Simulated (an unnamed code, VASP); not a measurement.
## Ca: VASP beside the unnamed code

One calculation is typed for both programs; each brings its own data sets. How far apart do they land? Of the first pair: The structure shown is the start of the unnamed-code relaxation below; VASP solves that cell, so the two are compared at the walk's first step.

Method: plane waves, with VASP 6.6.1 beside it; PBE, in the unnamed code.

### 1. Set-up

The cell holds 3 atoms: 3 Ca. Cell: a = 3.889 Å, b = 3.889 Å, c = 34.800 Å, α = 90.0°, β = 90.0°, γ = 90.0°. Vacuum lies along c. The height across the vacuum is the one that the program set for its solve, not the one typed.

Coordinates:

```cif
data_structure
_symmetry_space_group_name_H-M 'P 1'
_symmetry_Int_Tables_number 1
_cell_length_a 3.8891
_cell_length_b 3.8891
_cell_length_c 34.8000
_cell_angle_alpha 90.000
_cell_angle_beta 90.000
_cell_angle_gamma 90.000
_cell_volume 526.35
loop_
_atom_site_label
_atom_site_type_symbol
_atom_site_fract_x
_atom_site_fract_y
_atom_site_fract_z
_atom_site_occupancy
Ca1 Ca 0.00000 0.00000 0.18678 1
Ca2 Ca 0.50000 0.50000 0.26580 1
Ca3 Ca 0.00000 0.00000 0.34483 1
```

### 2. The unnamed code: relaxation, PBE

The unnamed code runs on its default PAW (the set named soft_2) files.

The two programs are compared at the cell with which this relaxation starts, whose forces are those of its first step.

input.yaml

```yaml
crystal:
  lattice:
    - [2.75, 2.75, 0.0]
    - [-2.75, 2.75, 0.0]
    - [0.0, 0.0, 18.5]
  atoms:
    - { symbol: Ca, position: [0.0, 0.0, 0.351351] }
    - { symbol: Ca, position: [0.5, 0.5, 0.5] }
    - { symbol: Ca, position: [0.0, 0.0, 0.648649] }
  periodic: [true, true, false]
kpoints:
  mp_grid: { grid: [10, 10, 1] }
hamiltonian:
  xc: pbe
scf:
  occupations: { method: gaussian, width: 0.1 }
output:
  forces: true
  stress: true
  eigenvalues: true
relax:
  adjacent_minimum: "off"
  f_tol: 0.005
  max_steps: 80
  cell: { stress_2d_tol: 0.02 }
```

Started as:

```sh
$ dft run input.yaml --threads 8 --pin off --max-ram 14336MiB --backend cpu --events-out ev --progress --plain --runs-dir out
```

Numbers of over 12 decimals in the logs are rounded to 6 here.

Log:

```text
Warning: crystal.periodic: the lattice vector that does not repeat stood 0.000° off the slab's normal, 18.500 Å along it as the deck builds it. The run solves the slab on a vector along the normal, 34.800 Å long, with every atom where it was (on the deck's vector they left 13.00 Å outside them, and the widest stretch free of ions among them is 2.75 Å). A fractional position that the run reports is one of the run's ce [...]
crystal.periodic: the lattice vector that does not repeat stood 0.000° off the slab's normal, 18.500 Å along it as the deck builds it. The run solves the slab on a vector along the normal, 34.800 Å long, with every atom where it was (on the deck's vector they left 13.00 Å outside them, and the widest stretch free of ions among them is 2.75 Å). A fractional position that the run reports is one of the run's cell, which [...]
Engine: dft, aarch64-unknown-linux-gnu
Pseudopotentials: kind: paw
Pseudopotential: Ca, paw, valence charge 10, recommended cutoff 420 eV (normal), Ca.paw
Functional definition: PBE
  parameter kappa = 0.804
  parameter beta = 0.066725
  exchange = pbe_x(kappa = kappa, mu = beta*pi^2/3)
  correlation = pbe_c(beta = beta)
Crystal: 3 atoms, lattice volume = 526.350 Å³
Basis set: ecut = 420 eV, 10389 PW (Γ), exchange–correlation on 54×54×480 points (8 copies of the dense FFT grid, shifted against one another)
Bands: 19, of which v1, the nominal top of the filled ones, is band 15 counted from 1 (14 counted from 0)
Symmetry: 16 space group operations
Space group: P4/mmm (ITA 123), of the structure as read, at distance tolerance 8.1e-5 Å
k-points: 21 of 100
Non-local potential: Ca, projectors of the file, l = 0: 3, l = 1: 2, l = 2: 2
PAW form: soft (Blöchl's): semilocal exchange-correlation on the pseudo side does not see the compensation charge
PAW one-centre angular grid: Ca, 110 points (default); XC on 64 Gauss nodes
Initial density: superposition of atomic densities (neutral atoms: chi_scale 0, normalization atom), corrected by the library's trained network
Initial wavefunctions: pseudopotential atomic-orbital guess
Functional: x = pbe(κ = 0.804, μ = 0.219515), c = pbe(β = 0.066725)
SCF iter   1: F=—  HF=-5449.729834 eV  |F-HF|=—  |Δ(HF+E_count)|=         —  Δρ=1.26e-3  dr2=1.05e-1  ethr=1.77e-3  ⟨swp⟩=17.0  Hψ=4027  notcnv=0
preconditioner: auto → LDOS  [metal: Δε(μ)=0.022 eV  Ē_g=1.927 eV  σ=0.100 eV  W_gap=0.12  n_scr=38 (ndim 8)  ℏωp=4.0 eV  f_vac=0.682  D(μ)=4.36/eV (n_scr^D=12)  β→1.0]
SCF iter   2: F=—  HF=-5449.721431 eV  |F-HF|=—  |Δ(HF+E_count)|=   8.40e-3  Δρ=5.52e-4  dr2=4.02e-3  ethr=3.51e-4  ⟨swp⟩=2.0  Hψ=656  notcnv=0
SCF iter   3: F=—  HF=-5449.721521 eV  |F-HF|=—  |Δ(HF+E_count)|=   9.02e-5  Δρ=3.06e-4  dr2=1.75e-3  ethr=1.34e-5  ⟨swp⟩=2.3  Hψ=682  notcnv=0
SCF iter   4: F=—  HF=-5449.721322 eV  |F-HF|=—  |Δ(HF+E_count)|=   1.99e-4  Δρ=7.15e-5  dr2=2.54e-4  ethr=5.84e-6  ⟨swp⟩=2.5  Hψ=656  notcnv=0
[...]
relax step   3: F+E_penalty+E_count = -5449.73008166 eV  Δ(F+E_penalty+E_count) = -3.590e-3 eV  max|allowed force component| = 6.837e-3 eV/Å  Δτ_max = 0.0179 Å  P = -0.136 N/m  Ω = 515.916 Å³  energy of the carried Pulay correction = +1.018e-4 eV  fix = [c, alpha, beta]  reactions: c +0.000 N/m  (6 SCF iters, dr2 threshold 1.62e-7 eV, accepted)
[...]
relax step   4: F+E_penalty+E_count = -5449.73081604 eV  Δ(F+E_penalty+E_count) = -7.344e-4 eV  max|allowed force component| = 8.328e-3 eV/Å  Δτ_max = 0.0078 Å  P = -0.022 N/m  Ω = 511.857 Å³  energy of the carried Pulay correction = +1.420e-4 eV  fix = [c, alpha, beta]  reactions: c +0.000 N/m  (6 SCF iters, dr2 threshold 1.91e-8 eV, accepted)
[...]
relax step   5: F+E_penalty+E_count = -5449.73094131 eV  Δ(F+E_penalty+E_count) = -1.253e-4 eV  max|allowed force component| = 5.329e-4 eV/Å  Δτ_max = 0.0093 Å  P = -0.008 N/m  Ω = 510.674 Å³  energy of the carried Pulay correction = +1.537e-4 eV  fix = [c, alpha, beta]  reactions: c +0.000 N/m  (6 SCF iters, dr2 threshold 4.33e-9 eV, accepted)
[...]
relax step   6: F+E_penalty+E_count = -5449.73079233 eV  Δ(F+E_penalty+E_count) = +1.490e-4 eV  max|allowed force component| = 4.940e-4 eV/Å  Δτ_max = 0.0000 Å  P = -0.008 N/m  Ω = 510.674 Å³  fix = [c, alpha, beta]  reactions: c +0.000 N/m  stress off target by 8.41e-3 N/m on what of the cell is left free  SCF on the basis re-selected at this cell (its energy is not comparable with the rows above)  (8 SCF iters)
basis re-selected at this cell: Δ(F+E_penalty+E_count) = +1.490e-4 eV, ΔP = -0.000 N/m vs the last step (what re-selecting the basis moved, of the pressure what is left beyond the Pulay correction that the steps carried, after the strain that the cell walked since its last selection, with what the two solves' SCF thresholds leave and, on support functions, any second-order correction that the steps lacked; it is no m [...]
SCF converged after 8 iterations
Free energy (F): -5449.730792 eV
Harris-Foulkes:  -5449.730792 eV  (|F-HF|=3.46e-11)
Internal energy: -5449.710880 eV  (E = F + TS)
E sigma→0 (E₀):  -5449.720836 eV
Entropy (-TS):   -0.019912 eV (-6.637 meV/atom)
Fermi energy:    -2.712704 eV
--- Per-component energies (eV) ---
  E_band       = -761.244585
  E_kinetic    = 825.667633
  E_local      = -36253.442683  (includes V_loc(G=0)·N_el)
  E_nonlocal   = 191.131061
  E_hartree    = 17587.906485
  E_xc         = -406.825045
  E_vxc        = -507.002857  (∫ρ·V_xc dr)
  E_paw        = -2574.707390  (= ΣΔE_a)
  E_vpaw       = -193.410722  (= ΣTr[D̂ρ^β])
  E_aug_tail   = -0.000018  (compensation charges beyond the density's cutoff)
  E_ewald      = 15180.559075
  E_smearing   = -0.019912  (= −TS)
  E_closure    = -0.000000  (closes the sum)
  Σ components = -5449.730792   (vs F -5449.730792, Δ=0.00e0)
--- Forces (eV/Å), atoms counted from 1 ---
  atom   1  Ca     0.00000000     0.00000000    -0.00049399
  atom   2  Ca    -0.00000000     0.00000000     0.00000000
  atom   3  Ca     0.00000000     0.00000000     0.00049399
  max |Σ_I F_I| component: 1.08e-19 eV/Å
--- 2D stress c σ (N/m, compression-positive) ---
       -0.008411      -0.000000       0.000000
        0.000000      -0.008411       0.000000
        0.000000       0.000000       0.000000
  P = ½ c Tr σ = -0.0084 N/m
--- Band table (eV; the first three rows and the last of 21) ---
  k-point 0: bands = [... 11 lower, -25.4539, -6.4716, -5.4840, -4.0946, -2.4040, -2.1673, -2.0897, -1.7076]
  k-point 1: bands = [... 11 lower, -25.4532, -6.3547, -5.3725, -3.9916, -2.3596, -2.1263, -2.0696, -1.7042]
  k-point 2: bands = [... 11 lower, -25.4514, -6.0127, -5.0497, -3.6977, -2.2480, -2.2014, -1.9080, -1.7567]
  k-point 20: bands = [... 11 lower, -25.4928, -2.9901, -2.9338, -2.6205, -2.1883, -2.1883, -1.9805, -1.9805]
--- Relaxed structure (5 steps of the walk, 5 accepted, 1 SCFs on fresh bases) ---
  F+E_penalty+E_count = -5449.73079233 eV   max|allowed force component| = 4.940e-4 eV/Å   (the final SCF, on the basis selected at the relaxed cell)
  cell:  # Å, volume = 510.6738 Å³
    - [2.708738, 2.708738, 0.0]
    - [-2.708738, 2.708738, 0.0]
    - [0.0, 0.0, 34.800026]
  atoms:
    - { symbol: Ca, position: [0, 0, 0.187411] }
    - { symbol: Ca, position: [0.5, 0.5, 0.265804] }
    - { symbol: Ca, position: [0, 0, 0.344198] }
```

Wall time 11 s (8 threads of Arm Neoverse V2, shared host); peak memory 0.99 GiB.

### 3. VASP: single point, PBE, start cell, pair 1

The same cell, functional, mesh and smearing now go to VASP, with its own data sets.

Lines of VASP's logs that name or quote its potential files are left out.

INCAR

```
SYSTEM = Ca
PREC = Accurate
ENCUT = 400
EDIFF = 1E-06
NELM = 120
ISMEAR = 0
SIGMA = 0.1
LREAL = .FALSE.
ALGO = Normal
GGA = PE
NBANDS = 21
LORBIT = 11
LWAVE = .FALSE.
LCHARG = .FALSE.
ISIF = 2
LDIPOL = .TRUE.
IDIPOL = 3
DIPOL = 0.5 0.5 0.266
LVHAR = .TRUE.
LASPH = .TRUE.
GGA_COMPAT = .FALSE.
NELMDL = -8
KPAR = 2
```

POSCAR

```
Ca
1.0
    2.7500000000      2.7500000000      0.0000000000
   -2.7500000000      2.7500000000      0.0000000000
    0.0000000000      0.0000000000     34.8000260000
Ca
3
Direct
    0.0000000000      0.0000000000      0.1867812972
    0.5000000000      0.5000000000      0.2658044134
    0.0000000000      0.0000000000      0.3448275297
```

KPOINTS

```
Automatic mesh
0
Gamma
10 10 1
0 0 0
```

Potentials, in the order of the species: Ca_sv (PBE family, release 64).

Started as:

```sh
$ mpirun -np 2 vasp_std
```

Log:

```text
[banner, memory and clock lines left out]
running    2 mpi-ranks, on    1 nodes
 distrk:  each k-point on    1 cores,    2 groups
 distr:  one band on    1 cores,    1 groups

 POSCAR found type information on POSCAR Ca
 POSCAR found :  1 types and       3 ions
 LDA part: xc-table for (Slater+PW92), standard interpolation
 POSCAR, INCAR and KPOINTS ok, starting setup
 FFT: planning ... GRIDC
 FFT: planning ... GRID_SOFT
 FFT: planning ... GRID
 WAVECAR not read
 entering main loop
       N       E                     dE             d eps       ncg     rms          rms(c)
DAV:   1     0.121211040042E+03    0.12121E+03   -0.13708E+04  1410   0.846E+02
DAV:   2     0.774972587823E+01   -0.11346E+03   -0.11186E+03  1012   0.239E+02
DAV:   3    -0.472610073556E+01   -0.12476E+02   -0.12329E+02  1675   0.410E+01
DAV:   4    -0.572425614899E+01   -0.99816E+00   -0.99224E+00  1320   0.168E+01
DAV:   5    -0.581006952437E+01   -0.85813E-01   -0.85763E-01  1519   0.375E+00
DAV:   6    -0.581183065837E+01   -0.17611E-02   -0.17604E-02  1343   0.508E-01
DAV:   7    -0.581191869324E+01   -0.88035E-04   -0.88021E-04  1519   0.923E-02
DAV:   8    -0.581192156289E+01   -0.28696E-05   -0.28695E-05  1380   0.143E-02    0.417E+00
DAV:   9    -0.502270597001E+01    0.78922E+00   -0.15175E+00  1197   0.694E+00    0.241E+00
DAV:  10    -0.495317089899E+01    0.69535E-01   -0.20999E-01  1224   0.296E+00    0.110E+00
DAV:  11    -0.493000115341E+01    0.23170E-01   -0.62732E-02  1300   0.157E+00    0.198E-01
DAV:  12    -0.493093008574E+01   -0.92893E-03   -0.69837E-03  1435   0.507E-01    0.119E-01
DAV:  13    -0.493220163116E+01   -0.12715E-02   -0.12299E-03  1093   0.217E-01    0.510E-02
DAV:  14    -0.493241870623E+01   -0.21708E-03   -0.70220E-04  1269   0.780E-02    0.360E-02
[...]
DAV:  18    -0.493331700723E+01   -0.41478E-04   -0.89286E-06  1356   0.168E-02    0.372E-03
DAV:  19    -0.493341965826E+01   -0.10265E-03   -0.15283E-05   872   0.901E-03    0.164E-03
DAV:  20    -0.493343880946E+01   -0.19151E-04   -0.14383E-06   924   0.332E-03    0.148E-03
DAV:  21    -0.493346943312E+01   -0.30624E-04   -0.20186E-06   824   0.350E-03    0.860E-04
DAV:  22    -0.493347508557E+01   -0.56524E-05   -0.22506E-07   829   0.149E-03    0.307E-04
DAV:  23    -0.493347942896E+01   -0.43434E-05   -0.20372E-07   802   0.109E-03    0.153E-04
DAV:  24    -0.493348125122E+01   -0.18223E-05   -0.66806E-08   749   0.610E-04    0.110E-04
DAV:  25    -0.493348199283E+01   -0.74161E-06   -0.17208E-08   731   0.389E-04
   1 F= -.49334820E+01 E0= -.49237568E+01  d E =-.194505E-01
```

From OUTCAR (step 3):

```text
ion  position               nearest neighbor table
   1  0.000  0.000  0.187-
   2  0.500  0.500  0.266-
   3  0.000  0.000  0.345-

  LATTYP: Found a simple tetragonal cell.
 ALAT       =     3.8890872965
 C/A-ratio  =     8.9481215891

 Subroutine GETGRP returns: Found 16 space group operations
 (whereof  8 operations were pure point group operations)

The static configuration has the point symmetry C_4v.
 The point group associated with its full space group is D_4h.

 Found     21 irreducible k-points:

   k-points           NKPTS =     21   k-points in BZ     NKDIM =     21   number of bands    NBANDS=     21

   dimension x,y,z NGX =    28 NGY =   28 NGZ =  240
   dimension x,y,z NGXF=    56 NGYF=   56 NGZF=  480

   ENCUT  =  400.0 eV  29.40 Ry    5.42 a.u.   6.34  6.34 56.75*2*pi/ulx,y,z

   NELECT =      30.0000    total number of electrons

 k-points in reciprocal lattice and weights: Automatic mesh
   0.00000000  0.00000000  0.00000000       0.010
   0.10000000  0.00000000  0.00000000       0.040
   0.20000000  0.00000000  0.00000000       0.040
   0.30000000  0.00000000  0.00000000       0.040
   0.40000000  0.00000000  0.00000000       0.040
   0.50000000  0.00000000  0.00000000       0.020
   0.10000000  0.10000000  0.00000000       0.040
   0.20000000  0.10000000  0.00000000       0.080
   0.30000000  0.10000000  0.00000000       0.080
[...]
0.50000000  0.40000000  0.00000000       0.040
   0.50000000  0.50000000  0.00000000       0.010

 dipolmoment           0.000000      0.000000      0.000006 electrons x Angstroem

 average (electrostatic) potential at core
       1 -53.0159       2 -52.2908       3 -53.0159

 E-fermi :  -1.5138

 k-point     1 :       0.0000    0.0000    0.0000
  band No.  band energies     occupation
    ...
     11     -24.3449      2.00000
     12     -24.3449      2.00000
     13      -5.2214      2.00000
     14      -4.2454      2.00000
     15      -2.8612      2.00000
     16      -1.1896      0.00000
     17      -0.9440      0.00000
     18      -0.8915      0.00000
     19      -0.5180      0.00000
     20       0.1755      0.00000
    ...

 k-point     2 :       0.1000    0.0000    0.0000
  band No.  band energies     occupation
    ...
     11     -24.3522      2.00000
     12     -24.3443      2.00000
     13      -5.1085      2.00000
     14      -4.1376      2.00000
     15      -2.7615      2.00000
     16      -1.1469      0.00000
     17      -0.9156      0.00000
     18      -0.8655      0.00000
     19      -0.5175      0.00000
     20       0.1551      0.00000
    ...

 k-point     3 :       0.2000    0.0000    0.0000
  band No.  band energies     occupation
    ...
     11     -24.3712      2.00000
     12     -24.3428      2.00000
     13      -4.7777      2.00000
     14      -3.8249      2.00000
     15      -2.4763      2.00000
     16      -1.0387      0.00000
     17      -1.0119      0.00000
     18      -0.7002      0.00000
     19      -0.5764      0.00000
     20       0.1345      0.00000
    ...

  Total       -0.5374500     -0.5374500     -0.3461118      0.0000000      0.0000000      0.0000000
  in kB       -1.6359638     -1.6359638     -1.0535423      0.0000000      0.0000000      0.0000000
  external PRESSURE =      -1.4418233 kB  Pullay stress =       0.0000000 kB

  energy-cutoff  :      400.00
  volume of cell :      526.35
      direct lattice vectors                 reciprocal lattice vectors
     2.750000000  2.750000000  0.000000000     0.181818182  0.181818182  0.000000000
    -2.750000000  2.750000000  0.000000000    -0.181818182  0.181818182  0.000000000
     0.000000000  0.000000000 34.800026000     0.000000000  0.000000000  0.028735611

 POSITION                                       TOTAL-FORCE (eV/Angst)
 -----------------------------------------------------------------------------------
      0.00000      0.00000      6.49999         0.000000     -0.000000      0.057634
      0.00000      2.75000      9.25000        -0.000000      0.000000     -0.000000
      0.00000      0.00000     12.00001         0.000000      0.000000     -0.057634
 -----------------------------------------------------------------------------------
    total drift:                               -0.000000      0.000000      0.000072

  FREE ENERGIE OF THE ION-ELECTRON SYSTEM (eV)
  ---------------------------------------------------
  free  energy   TOTEN  =        -4.9334819928 eV

  energy  without entropy=       -4.9140315123  energy(sigma->0) =       -4.92375675

 vacuum level on the upper side and lower side of the slab         1.206         1.206

 total charge
# of ion       s       p       d       tot
------------------------------------------
    1        2.093   5.824   0.140   8.057
    2        2.083   5.831   0.168   8.082
    3        2.093   5.824   0.140   8.057
--------------------------------------------------
tot          6.269  17.478   0.448  24.196

[... 3 further parts left out ...]
```

The run ends at a pressure of -0.14 GPa, with forces up to 0.058 eV/Å.

### 4. Side by side

Known differences besides the potentials themselves: the unnamed code cuts the interaction across the vacuum, VASP repeats the sheet with a dipole correction (LDIPOL); the cutoff is 420 eV in the unnamed code and 400 eV in VASP. Total energies have different zeros and are not compared.

Forces (eV/Å; atoms numbered as in POSCAR):

| atom | unnamed code x, y, z | VASP x, y, z |
| --- | --- | --- |
| Ca1 | 0.000, 0.000, 0.062 | 0.000, 0.000, 0.058 |
| Ca2 | 0.000, 0.000, 0.000 | 0.000, 0.000, 0.000 |
| Ca3 | 0.000, 0.000, -0.062 | 0.000, 0.000, -0.058 |

The forces differ by 2.1 meV/Å r.m.s., which is 7.9 % of the r.m.s. force of 0.027 eV/Å (both taken over all components). Where the cell holds vacuum, a pressure given here is an average over it and none of the material.

### 5. The unnamed code: relaxation, PBE

This run makes the geometry at which the two programs are then compared.

The structure compared here is the end of the unnamed-code relaxation.

This is the run of step 2 again, met here at its other cell.

### 6. VASP: single point, PBE, relaxed cell, pair 2

The same cell, functional, mesh and smearing now go to VASP, with its own data sets.

INCAR is that of step 3.

POSCAR

```
Ca
1.0
    2.7087381356      2.7087381356      0.0000000000
   -2.7087381356      2.7087381356      0.0000000000
    0.0000000000      0.0000000000     34.8000260000
Ca
3
Direct
    0.0000000000      0.0000000000      0.1874110172
    0.5000000000      0.5000000000      0.2658043991
    0.0000000000      0.0000000000      0.3441977810
```

KPOINTS is that of step 3.

Started as:

```sh
$ mpirun -np 2 vasp_std
```

Log:

```text
[... set-up lines as in an earlier step ...]
 entering main loop
       N       E                     dE             d eps       ncg     rms          rms(c)
DAV:   1     0.123366631201E+03    0.12337E+03   -0.13653E+04  1426   0.849E+02
DAV:   2     0.801074939111E+01   -0.11536E+03   -0.11363E+03  1020   0.241E+02
DAV:   3    -0.478064290555E+01   -0.12791E+02   -0.12640E+02  1675   0.419E+01
DAV:   4    -0.579299238997E+01   -0.10123E+01   -0.10036E+01  1298   0.170E+01
[...]
DAV:  23    -0.494200283968E+01   -0.43922E-05   -0.19167E-07   791   0.108E-03    0.147E-04
DAV:  24    -0.494200462468E+01   -0.17850E-05   -0.59190E-08   724   0.566E-04    0.895E-05
DAV:  25    -0.494200538846E+01   -0.76378E-06   -0.18970E-08   711   0.382E-04
   1 F= -.49420054E+01 E0= -.49320185E+01  d E =-.199738E-01
```

(Continued in part 2 of 2.)

[Lines on the potential files, build, host, timing and source positions are cut from VASP's logs without a mark.]

[Logs are printed without paths, hosts, clocks, repeated set-up lines and the standing remarks that a program may print on its own settings, such as how far it seeks lower states.]

[Hosts, paths, dates, database ids (printed as entryN), source tags and the programs' standing remarks are cut or masked in the printed files.]

[VASP runs that did not converge can be left out without a line of their own.]
